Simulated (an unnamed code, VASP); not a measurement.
# Cross-check of Ta2S2N (Ta2NS2 MXene bilayer, AA) between VASP and the unnamed code

One calculation is typed for both programs; each brings its own data sets. How far apart do they land? Of the first pair: The structure shown is the start of the unnamed-code relaxation below; VASP solves that cell, so the two are compared at the walk's first step.

Main program and level: unnamed code; plane waves, with VASP 6.6.1 beside it; PBE with D3(BJ).

### Step 1. The structure

The cell holds 10 atoms: 4 S, 4 Ta and 2 N. Its edges and angles: a = 3.155 Å, b = 3.155 Å, c = 61.588 Å, α = 90.0°, β = 90.0°, γ = 120.0°. Vacuum lies along c.

### Step 2. The unnamed code: relaxation, PBE with D3(BJ)

The unnamed code runs on its default PAW (the set named soft_2) files.

The two programs are compared at the cell with which this relaxation starts, whose forces are those of its first step.

Input file input.yaml:

```yaml
crystal:
  lattice:
    - [3.15458, 0.0, 0.0]
    - [-1.57729, 2.7319464183, 0.0]
    - [0.0, 0.0, 61.588326208]
  atoms:
    - { symbol: S, position: [0.3333333333, 0.6666666667, 0.3758829217] }
    - { symbol: Ta, position: [0.6666666667, 0.3333333333, 0.4055536149], spin: 1.0 }
    - { symbol: "N", position: [0.0, 0.0, 0.4257638284] }
    - { symbol: Ta, position: [0.3333333333, 0.6666666667, 0.445974042], spin: 1.0 }
    - { symbol: S, position: [0.6666666667, 0.3333333333, 0.4756447351] }
    - { symbol: S, position: [0.3333333333, 0.6666666667, 0.5243552649] }
    - { symbol: Ta, position: [0.6666666667, 0.3333333333, 0.554025958], spin: 1.0 }
    - { symbol: "N", position: [0.0, 0.0, 0.5742361716] }
    - { symbol: Ta, position: [0.3333333333, 0.6666666667, 0.5944463851], spin: 1.0 }
    - { symbol: S, position: [0.6666666667, 0.3333333333, 0.6241170783] }
  periodic: [true, true, false]
magnetization:
  spin_polarized: true
kpoints:
  mp_grid: { grid: [12, 12, 1] }
hamiltonian:
  xc: pbe
  dispersion: d3bj
scf:
  occupations: { method: fermi_dirac, width: 0.05 }
  convergence: { dr2_threshold: 1.0e-09 }
relax:
  f_tol: 0.004
  max_steps: 90
  cell: {}
output:
  write_potential: true
  write_density: true
  volumetric_format: npy
```

Run with:

```console
dft run input.yaml --threads 4 --pin off --max-ram 12288MiB --backend cpu --events-out ev --progress --plain --runs-dir out
```

Numbers of over 12 decimals in the logs are rounded to 6 here.

Output:

```text
Warning: relax.cell: scf.convergence.dr2_threshold = 1e-9 eV is looser than the 1.56372302043e-10 eV advised for a relaxation that steers and ends on the stress (1e-10 eV for each atom of the cell: 10, times the square of relax.cell.stress_2d_tol = 0.05 N/m over 25.3 Å (the atoms' height at the walk's start and 5 Å past either face), 1.977e-2 GPa, over a crystal's default 0.05). What an SCF threshold leaves in a stress goes as its square root, and in the free energy as the threshold itself, and one threshold admits the most on a small cell: [figures from the program's tests cut] Set scf.convergence.dr2_threshold to 1.56372302043e-10 eV or tighter. [rest of the remark cut]
Engine: dft, aarch64-unknown-linux-gnu
Pseudopotentials: kind: paw
Pseudopotential: S, paw, valence charge 6, recommended cutoff 420 eV (normal), S.paw
Pseudopotential: Ta, paw, valence charge 13, recommended cutoff 420 eV (normal), Ta.paw
Pseudopotential: N, paw, valence charge 5, recommended cutoff 420 eV (normal), N.paw
Functional definition: PBE
  parameter kappa = 0.804
  parameter beta = 0.066725
  exchange = pbe_x(kappa = kappa, mu = beta*pi^2/3)
  correlation = pbe_c(beta = beta)
Crystal: 10 atoms, lattice volume = 530.777 Å³
Basis set: ecut = 420 eV, 10261 PW (Γ), exchange–correlation on 48×48×864 points (8 copies of the dense FFT grid, shifted against one another)
Bands: 55, of which v1, the nominal top of the filled ones, is band 43 counted from 1 (42 counted from 0)
Symmetry: 12 space group operations
Space group: P-3m1 (ITA 164), of the structure as read, at distance tolerance 8.1e-5 Å
Magnetic group: BNS 164.85 (UNI 1315), of the structure as read, at distance tolerance 8.1e-5 Å
k-points: 19 of 144
Non-local potential: S, projectors of the file, l = 0: 2, l = 1: 2, l = 2: 2
Non-local potential: Ta, projectors of the file, l = 0: 3, l = 1: 2, l = 2: 2, l = 3: 1
Non-local potential: N, projectors of the file, l = 0: 2, l = 1: 2, l = 2: 1
PAW form: soft (Blöchl's): semilocal exchange-correlation on the pseudo side does not see the compensation charge
PAW one-centre angular grid: S, 110 points (default); XC on 64 Gauss nodes
PAW one-centre angular grid: Ta, 590 points (default); XC on 64 Gauss nodes
PAW one-centre angular grid: N, 110 points (default); XC on 64 Gauss nodes
Initial density: superposition of atomic densities (neutral atoms: chi_scale 0, normalization atom)
Starting moments: Σ|m| = 4 μB on 4 of 10 sites
Initial wavefunctions: pseudopotential atomic-orbital guess
Functional: x = pbe(κ = 0.804, μ = 0.219515), c = pbe(β = 0.066725)
SCF iter   1: F=—  HF=-44121.398602 eV  |F-HF|=—  |Δ(HF+E_count)|=         —  Δρ=2.68e-2 (↑2.68e-2 ↓2.28e-2)  dr2=1.58e1  dr2_m=2.53e-1  M=1.435 μB ∫|m|=1.743 μB  β_m=0.30  ethr=3.10e-3  ⟨swp⟩=13.3  Hψ=14522  notcnv=0  defer=4
Mixer restart at iter 1: flushing history
preconditioner: auto → LDOS  [metal: Δε(μ)=0.011 eV  Ē_g=9.383 eV  σ=0.050 eV  W_gap=0.05  n_scr=38 (ndim 8)  ℏωp=11.8 eV  f_vac=0.691  D(μ)=4.73/eV (n_scr^D=24)]
spin=Collinear: LDOS preconditioning applied to the charge; magnetization (m = ρ↑ − ρ↓) channel mixes plain (no charge-response kernel on spin).
SCF iter   2: F=—  HF=-44119.038474 eV  |F-HF|=—  |Δ(HF+E_count)|=    2.36e0  Δρ=1.82e-2 (↑1.82e-2 ↓1.51e-2)  dr2=7.20e0  dr2_m=1.63e-1  M=1.116 μB ∫|m|=1.448 μB  β_m=0.57  ethr=3.10e-3  ⟨swp⟩=3.8  Hψ=4354  notcnv=0  defer=145
SCF iter   3: F=—  HF=-44117.624924 eV  |F-HF|=—  |Δ(HF+E_count)|=    1.41e0  Δρ=3.11e-3 (↑3.11e-3 ↓2.89e-3)  dr2=1.20e-1  dr2_m=1.72e-2  M=0.468 μB ∫|m|=0.719 μB  β_m=0.60  ethr=3.10e-3  ⟨swp⟩=5.2  Hψ=5186  notcnv=0  defer=145
SCF iter   4: F=—  HF=-44117.713608 eV  |F-HF|=—  |Δ(HF+E_count)|=         —  Δρ=2.21e-3 (↑2.21e-3 ↓1.90e-3)  dr2=1.08e-2  dr2_m=1.62e-2  M=0.137 μB ∫|m|=0.290 μB  β_m=0.60  ethr=1.40e-4  ⟨swp⟩=4.4  Hψ=5314  notcnv=0  defer=122
SCF iter   5: F=—  HF=-44117.719620 eV  |F-HF|=—  |Δ(HF+E_count)|=   6.01e-3  Δρ=1.00e-3 (↑1.00e-3 ↓8.96e-4)  dr2=1.22e-3  dr2_m=4.03e-3  M=0.072 μB ∫|m|=0.165 μB  β_m=0.80  ethr=1.25e-5  ⟨swp⟩=3.6  Hψ=4808  notcnv=0  defer=122
SCF iter   6: F=—  HF=-44117.722362 eV  |F-HF|=—  |Δ(HF+E_count)|=   2.74e-3  Δρ=2.21e-4 (↑1.48e-4 ↓2.21e-4)  dr2=2.18e-4  dr2_m=1.39e-4  M=0.013 μB ∫|m|=0.039 μB  β_m=0.81  ethr=1.42e-6  ⟨swp⟩=3.5  Hψ=5178  notcnv=0  defer=122
[...]
basis re-selected at this cell: Δ(F+E_penalty+E_count) = -1.829e-4 eV, ΔP = +0.001 N/m vs the last step (what re-selecting the basis moved, of the pressure what is left beyond the Pulay correction that the steps carried, after the strain that the cell walked since its last selection, with what the two solves' SCF thresholds leave and, on support functions, any second-order correction that the steps lacked; it is no m [...]
WARN: The input density's exchange-correlation potential varies sharply where the density is thin. Do not read a vacuum level from v_tot or v_xc, or from such a field of the output density. On a cell that repeats whose density bears no net charge and no dipole along the vacuum's axis use v_es (v_loc + v_h of the components); under efield.dipole_correction with no amplitude use v_es + v_field, which holds any external [...]
SCF converged after 4 iterations
Magnetization: 0.0000 μB (43.0000 up, 43.0000 down)
Absolute magnetization: 0.0000 μB (∫|ρ↑−ρ↓|, with the PAW one-centre terms)
Spin contamination: 0.0000 ħ² per cell (⟨S²⟩ above its minimum at these occupations)
Per-site moments (μB) at R_I (Å): [(5.6792912253328704e-8, 1.020611), (-4.892756854723806e-8, 0.911484), (-6.265640256208535e-8, 0.911484), (1.258794407660446e-7, 0.911995), (-1.2375800056395958e-7, 1.019249), (-1.237580005438632e-7, 1.019249), (1.258794407654874e-7, 0.911995), (-6.265640255984245e-8, 0.911484), (-4.892756845878513e-8, 0.911484), (5.6792912209584965e-8, 1.020611)]
Free energy (F): -44119.349828 eV
Harris-Foulkes:  -44119.349827 eV  (|F-HF|=1.37e-6)
Internal energy: -44119.330438 eV  (E = F + TS)
E sigma→0 (E₀):  -44119.340133 eV
Entropy (-TS):   -0.019391 eV (-1.939 meV/atom)
Fermi energy:    -5.036716 eV
--- Per-component energies (eV) ---
  E_band       = -2200.940157
  E_kinetic    = 2162.885831
  E_local      = -736317.010351  (includes V_loc(G=0)·N_el)
  E_nonlocal   = 263.120955
  E_hartree    = 366763.747462
  E_xc         = -1387.895044
  E_vxc        = -1326.107944  (∫ρ·V_xc dr)
  E_paw        = -36243.009067  (= ΣΔE_a)
  E_vpaw       = -511.327242  (= ΣTr[D̂ρ^β])
  E_aug_tail   = 0.000785  (compensation charges beyond the density's cutoff)
  E_ewald      = 360642.691769
  E_disp       = -3.862778  (pairwise vdW)
  E_smearing   = -0.019391  (= −TS)
  E_closure    = 0.000000  (closes the sum)
  Σ components = -44119.349828   (vs F -44119.349828, Δ=0.00e0)
--- Forces (eV/Å), atoms counted from 1 ---
  atom   1  S      0.00000000     0.00000000     0.00021257
  atom   2  Ta    -0.00000000    -0.00000000     0.00006583
  atom   3  N      0.00000000    -0.00000000     0.00003501
  atom   4  Ta     0.00000000     0.00000000     0.00011598
  atom   5  S      0.00000000    -0.00000000     0.00008362
  atom   6  S     -0.00000000     0.00000000    -0.00008362
  atom   7  Ta     0.00000000    -0.00000000    -0.00011598
  atom   8  N     -0.00000000     0.00000000    -0.00003501
  atom   9  Ta    -0.00000000     0.00000000    -0.00006583
  atom  10  S     -0.00000000    -0.00000000    -0.00021257
  max |Σ_I F_I| component: 2.43e-17 eV/Å
--- 2D stress c σ (N/m, compression-positive) ---
       -0.001610       0.000000       0.000000
       -0.000000      -0.001610       0.000000
        0.000000       0.000000      -0.000000
  P = ½ c Tr σ = -0.0016 N/m
--- Band table (eV; the first three rows and the last of 38) ---
  k-point 0 ↑: bands = [... 39 lower, -6.4400, -6.2251, -6.2251, -6.1724, -6.1724, -5.4691, -5.3559, -4.4273, ... 8 higher]
  k-point 1 ↑: bands = [... 39 lower, -6.9617, -6.2308, -6.1790, -5.7041, -5.6563, -5.2307, -5.1103, -4.1261, ... 8 higher]
  k-point 2 ↑: bands = [... 39 lower, -7.2949, -6.8187, -6.6915, -5.2692, -5.2192, -4.8518, -4.7110, -3.8811, ... 8 higher]
  k-point 18 ↓: bands = [... 39 lower, -8.7491, -5.2350, -5.2350, -5.2185, -5.2185, -4.6770, -4.4607, -2.5196, ... 8 higher]
  the weakly bound empty levels are not read free of the cell's end (no_gap_told)
--- Relaxed structure (9 steps of the walk, 9 accepted, 2 SCFs on fresh bases) ---
  F+E_penalty+E_count = -44119.34982835 eV   max|allowed force component| = 2.126e-4 eV/Å   (the final SCF, on the basis selected at the relaxed cell)
  cell:  # Å, volume = 574.3059 Å³
    - [3.281384, 0, 0]
    - [-1.640692, 2.841762, 0]
    - [0, 0, 61.588326208]
  atoms:
    - { symbol: S, position: [0.333333, 0.666667, 0.388017] }
    - { symbol: Ta, position: [0.666667, 0.333333, 0.413856] }
    - { symbol: N, position: [2.735700046771403e-18, 5.471400093542636e-18, 0.432322] }
    - { symbol: Ta, position: [0.333333, 0.666667, 0.450827] }
    - { symbol: S, position: [0.666667, 0.333333, 0.476583] }
    - { symbol: S, position: [0.333333, 0.666667, 0.523417] }
    - { symbol: Ta, position: [0.666667, 0.333333, 0.549173] }
    - { symbol: N, position: [-2.735700046771239e-18, -5.471400093542647e-18, 0.567678] }
    - { symbol: Ta, position: [0.333333, 0.666667, 0.586144] }
    - { symbol: S, position: [0.666667, 0.333333, 0.611983] }
```

Elapsed: 4.6 min, on 4 threads of Arm Neoverse V1, shared host; peak memory 1.8 GiB.

In the SCF lines HF is the Harris–Foulkes energy and dr2 the Hartree energy of the density residual, in eV; the loop may stop once dr2 is under the threshold and the program's other checks hold. Hψ counts applications of the Hamiltonian.

(Continued in part 2 of 2.)

[Lines on the potential files, build, host, timing and source positions are cut from VASP's logs without a mark.]

[Logs are printed without paths, hosts, clocks, repeated set-up lines and the standing remarks that a program may print on its own settings, such as how far it seeks lower states.]

[Hosts, paths, dates, database ids (printed as entryN), source tags and the programs' standing remarks are cut or masked in the printed files.]

[VASP runs that did not converge can be left out without a line of their own.]
